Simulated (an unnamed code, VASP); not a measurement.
# Cross-check of AgW (Ag-W stack, (111) layers) between VASP and the unnamed code, part 2 of 2

Aim: how closely do two programs agree when they are given the same cell, functional and k mesh? The structure shown is the start of the unnamed-code relaxation below; VASP solves that cell, so the two are compared at the walk's first step.

VASP 6.6.1 and the unnamed code.

So far: The structure; the unnamed code: relaxation, LDA.

### 3. VASP: single point, LDA, start cell

Level of this step: VASP Kohn-Sham DFT of a periodic cell, LDA, VASP PAW LDA potentials, recommended; plane waves and PAW (Ag, W_sv) (VASP).

The same cell, functional (in two slightly different forms), mesh and smearing now go to VASP, with its own data sets.

Lines of VASP's logs that name or quote its potential files are left out.

INCAR

```
SYSTEM = AgW
PREC     = Accurate       ! precision mode
ENCUT    = 520            ! plane-wave cutoff, eV
EDIFF    = 1E-6           ! SCF threshold, eV
ISMEAR   = 1              ! smearing method
SIGMA    = 0.2            ! smearing width, eV
LREAL    = .FALSE.        ! projectors in reciprocal space
LASPH    = .TRUE.         ! aspherical terms in the spheres
NELM     = 100            ! most SCF steps
ALGO     = Normal         ! electronic algorithm
ISIF     = 2              ! what is computed and relaxed
LWAVE    = .FALSE.        ! write WAVECAR
LCHARG   = .FALSE.        ! write CHGCAR
LDIPOL   = .TRUE.       
IDIPOL   = 3            
DIPOL    = 0.5 0.5 0.234
GGA      = CA             ! functional
NBANDS   = 20             ! bands
```

POSCAR

```
AgW
1.0
    2.6841774551      0.0000000000      0.0000000000
   -1.3420887275      2.3245658643      0.0000000000
    0.0000000000      0.0000000000     28.3972661742
Ag W
1 1
Direct
    0.0000000000      0.0000000000      0.1920196681
    0.3333333333      0.6666666667      0.2762870315
```

KPOINTS

```
regular mesh
0
G
  12 12 1
  0 0 0
```

Potentials, in the order of the species: Ag and W_sv (LDA family, release 64).

On the command line:

```sh
> mpirun -np 1 vasp_std > vasp.out
```

Numbers of over 12 decimals in the logs are rounded to 6 here.

Output:

```text
[banner, memory and clock lines left out]
POSCAR found type information on POSCAR AgW
 POSCAR found :  2 types and       2 ions
 LDA part: xc-table for (Slater(with rela. corr.)+CA(PZ))
 , standard interpolation
 POSCAR, INCAR and KPOINTS ok, starting setup
 FFT: planning ... GRIDC
 FFT: planning ... GRID_SOFT
 FFT: planning ... GRID
 WAVECAR not read
 entering main loop
N       E                     dE             d eps       ncg     rms          rms(c)
DAV:   1     0.161256935673E+03    0.16126E+03   -0.13113E+04   912   0.978E+02
DAV:   2    -0.102714211934E+02   -0.17153E+03   -0.16646E+03   948   0.254E+02
DAV:   3    -0.164998791961E+02   -0.62285E+01   -0.60583E+01   972   0.485E+01
DAV:   4    -0.166071173567E+02   -0.10724E+00   -0.10641E+00   964   0.644E+00
DAV:   5    -0.166090419991E+02   -0.19246E-02   -0.19245E-02   988   0.969E-01    0.191E+01
DAV:   6    -0.162852535818E+02    0.32379E+00   -0.18573E+01   876   0.279E+01    0.113E+01
DAV:   7    -0.178772613023E+02   -0.15920E+01   -0.50278E+01  1048   0.283E+01    0.768E+00
DAV:   8    -0.153857019480E+02    0.24916E+01   -0.32196E+01   952   0.344E+01    0.395E+00
DAV:   9    -0.153746376095E+02    0.11064E-01   -0.98442E-01   856   0.636E+00    0.224E+00
DAV:  10    -0.151971198866E+02    0.17752E+00   -0.10528E+00   856   0.507E+00    0.679E-01
DAV:  11    -0.151894175503E+02    0.77023E-02   -0.23906E-02   832   0.927E-01    0.628E-01
DAV:  12    -0.151788575827E+02    0.10560E-01   -0.20240E-02   816   0.941E-01    0.194E-01
DAV:  13    -0.151781689632E+02    0.68862E-03   -0.13742E-03   884   0.226E-01    0.214E-01
DAV:  14    -0.151773257285E+02    0.84323E-03   -0.60605E-03   832   0.504E-01    0.949E-02
[...]
DAV:  19    -0.151775733217E+02   -0.37251E-04   -0.16342E-05   836   0.298E-02    0.767E-03
DAV:  20    -0.151776054951E+02   -0.32173E-04   -0.26927E-06   700   0.757E-03    0.319E-03
DAV:  21    -0.151776191112E+02   -0.13616E-04   -0.10582E-06   712   0.455E-03    0.264E-03
DAV:  22    -0.151776246700E+02   -0.55589E-05   -0.21539E-07   680   0.186E-03    0.241E-03
DAV:  23    -0.151776299822E+02   -0.53122E-05   -0.25268E-07   656   0.289E-03    0.907E-04
DAV:  24    -0.151776314344E+02   -0.14522E-05   -0.71596E-08   640   0.117E-03    0.570E-04
DAV:  25    -0.151776328648E+02   -0.14304E-05   -0.51374E-08   572   0.128E-03    0.533E-04
DAV:  26    -0.151776333262E+02   -0.46134E-06   -0.85466E-09   528   0.365E-04
   1 F= -.15177633E+02 E0= -.15172934E+02  d E =-.140984E-01
```

Parts of OUTCAR (step 3):

```text
 ion  position               nearest neighbor table
   1  0.000  0.000  0.192-   2 2.85   2 2.85   2 2.85
   2  0.333  0.667  0.276-   1 2.85   1 2.85   1 2.85

----------------------------------------------------------------------------------------

  volume of cell :     177.1861

  direct lattice vectors                    reciprocal lattice vectors
     2.684177455  0.000000000  0.000000000     0.372553610  0.215093927  0.000000000
    -1.342088727  2.324565864  0.000000000     0.000000000  0.430187854  0.000000000
     0.000000000  0.000000000 28.397266174     0.000000000  0.000000000  0.035214657

 Following reciprocal coordinates:
            Coordinates               Weight
  0.000000  0.000000  0.000000      1.000000
  0.083333 -0.000000  0.000000      6.000000
  0.166667  0.000000  0.000000      6.000000
  0.250000  0.000000  0.000000      6.000000
  0.333333 -0.000000  0.000000      6.000000
  0.416667  0.000000  0.000000      6.000000
  0.500000  0.000000  0.000000      3.000000
  0.083333  0.083333  0.000000      6.000000
  0.166667  0.083333  0.000000     12.000000
  0.250000  0.083333  0.000000     12.000000
  0.333333  0.083333  0.000000     12.000000
  0.416667  0.083333  0.000000     12.000000
  0.166667  0.166667  0.000000      6.000000
  0.250000  0.166667  0.000000     12.000000
  0.333333  0.166667  0.000000     12.000000
  0.416667  0.166667  0.000000      6.000000
  0.250000  0.250000  0.000000      6.000000
  0.333333  0.250000  0.000000     12.000000
  0.333333  0.333333  0.000000      2.000000
   k-points           NKPTS =     19   k-points in BZ     NKDIM =     19   number of bands    NBANDS=     20
   number of dos      NEDOS =    301   number of ions     NIONS =      2
   total plane-waves  NPLWV =  86400
   dimension x,y,z NGX =    20 NGY =   20 NGZ =  216
   dimension x,y,z NGXF=    40 NGYF=   40 NGZF=  432
   ions per type =               1   1
   NGX,Y,Z   is equivalent  to a cutoff of  12.39, 12.39, 12.65 a.u.
   NGXF,Y,Z  is equivalent  to a cutoff of  24.77, 24.77, 25.29 a.u.
[...]
20       4.5103      0.00000

 k-point    10 :       0.2500    0.0833    0.0000
  band No.  band energies     occupation
      1     -75.7896      2.00000
      2     -40.4918      2.00000
      3     -40.4121      2.00000
      4     -39.7674      2.00000
      5      -8.9123      2.00000
      6      -8.4039      2.00000
      7      -7.6467      2.00000
      8      -7.0327      2.00000
      9      -6.5484      2.00000
     10      -5.9989      2.00000
     11      -5.3976      2.00000
     12      -3.8208      2.00000
     13      -3.0207      2.00065
     14      -1.3044     -0.00000
     15      -0.0280     -0.00000
     16       1.3009     -0.00000
     17       2.6589      0.00000
     18       4.5034      0.00000
     19       5.0596      0.00000
     20       5.6169      0.00000

 k-point    11 :       0.3333    0.0833    0.0000
  band No.  band energies     occupation
      1     -75.7558      2.00000
      2     -40.7965      2.00000
      3     -40.3605      2.00000
      4     -39.8595      2.00000
      5      -9.1497      2.00000
      6      -8.5756      2.00000
      7      -7.6153      2.00000
      8      -6.6917      2.00000
      9      -6.4304      2.00000
     10      -5.9747      2.00000
     11      -4.7311      2.00000
     12      -3.4962      2.00000
     13      -1.5125     -0.00000
     14      -0.5773     -0.00000
     15      -0.1417     -0.00000
     16       3.0678      0.00000
     17       3.7887      0.00000
     18       5.8224      0.00000
     19       6.4506      0.00000
     20       6.7015      0.00000

 k-point    12 :       0.4167    0.0833    0.0000
  band No.  band energies     occupation
      1     -75.7362      2.00000
      2     -40.9683      2.00000
      3     -40.3304      2.00000
      4     -39.9121      2.00000
      5      -9.3087      2.00000
      6      -8.7174      2.00000
      7      -7.6665      2.00000
      8      -6.7741      2.00000
      9      -6.4684      2.00000
     10      -5.5674      2.00000
     11      -4.6271      2.00000
     12      -2.5134      1.37674
     13      -0.6776     -0.00000
     14      -0.4389     -0.00000
     15       0.9387     -0.00000
     16       3.5302      0.00000
     17       4.3781      0.00000
     18       5.9365      0.00000
     19       7.5438      0.00000
     20       8.2276      0.00000

------------------------ aborting loop because EDIFF is reached ----------------------------------------

 vacuum level on the upper side and lower side of the slab       (xc-potential included)         0.509        -0.526

  FORCE on cell =-STRESS in cart. coord.  units (eV):
  Direction    XX          YY          ZZ          XY          YZ          ZX
  --------------------------------------------------------------------------------------
  augment   155.30043   155.30041   154.87267    -0.00002    -0.00000     0.00000
  -------------------------------------------------------------------------------------
  Total        0.1728859      0.1728859      0.0587066      0.0000000      0.0000000      0.0000000
  in kB        1.5632933      1.5632933      0.5308452      0.0000000      0.0000000      0.0000000
  external PRESSURE =       1.2191439 kB  Pullay stress =       0.0000000 kB

 VOLUME and BASIS-vectors are now :
 -----------------------------------------------------------------------------
  energy-cutoff  :      520.00
  volume of cell :      177.19
      direct lattice vectors                 reciprocal lattice vectors
     2.684177455  0.000000000  0.000000000     0.372553610  0.215093927  0.000000000
    -1.342088727  2.324565864  0.000000000     0.000000000  0.430187854  0.000000000
     0.000000000  0.000000000 28.397266174     0.000000000  0.000000000  0.035214657

 POSITION                                       TOTAL-FORCE (eV/Angst)
 -----------------------------------------------------------------------------------
      0.00000      0.00000      5.45283         0.000000      0.000000     -0.032453
     -0.00000      1.54971      7.84580        -0.000000      0.000000      0.032453
 -----------------------------------------------------------------------------------
    total drift:                                0.000000     -0.000000      0.000193

  FREE ENERGIE OF THE ION-ELECTRON SYSTEM (eV)
  ---------------------------------------------------
  free  energy   TOTEN  =       -15.1776333262 eV

  energy  without entropy=      -15.1635349326  energy(sigma->0) =      -15.17293386

 vacuum level on the upper side and lower side of the slab         3.333         2.279

[... 7 further parts left out ...]
```

The run ends at a pressure of 0.12 GPa, with forces up to 0.032 eV/Å.

### 4. Side by side

Known differences besides the potentials themselves: the two LDA forms differ slightly; the unnamed code cuts the interaction across the vacuum, VASP repeats the sheet with a dipole correction (LDIPOL); the data sets hold 33 valence electrons in the unnamed code (on its PAW soft_1 files) and 25 in VASP; the cutoff is 420 eV in the unnamed code and 520 eV in VASP; VASP's log shows a relativistic correction to its local exchange, the unnamed code's none. Total energies have different zeros and are not compared.

The largest component of a force difference here is 25 meV/Å. Where the cell holds vacuum, a pressure given here is an average over it and none of the material.

### 5. Results

| Quantity | Value |
| --- | --- |
| r.m.s. force difference (single point, LDA, start cell) | 14 meV/Å |

What this shows: The r.m.s. force difference is 14 meV/Å (single point, LDA, start cell), beyond the 12 meV/Å picked in this series as the mark of a large difference. The data sets hold unlike numbers of valence electrons (33 in the unnamed code and 25 in VASP), so part of the differences may come from the potentials. What causes the difference of the single point, LDA, start cell pair stays open here. 1 further pair of this series is not shown here. How closely two codes agree says nothing of how well the functional describes the real material.

[Lines on the potential files, build, host, timing and source positions are cut from VASP's logs without a mark.]

[Logs are printed without paths, hosts, clocks, repeated set-up lines and the standing remarks that a program may print on its own settings, such as how far it seeks lower states.]

[Hosts, paths, dates, database ids (printed as entryN), source tags and the programs' standing remarks are cut or masked in the printed files.]

[VASP runs that did not converge can be left out without a line of their own.]
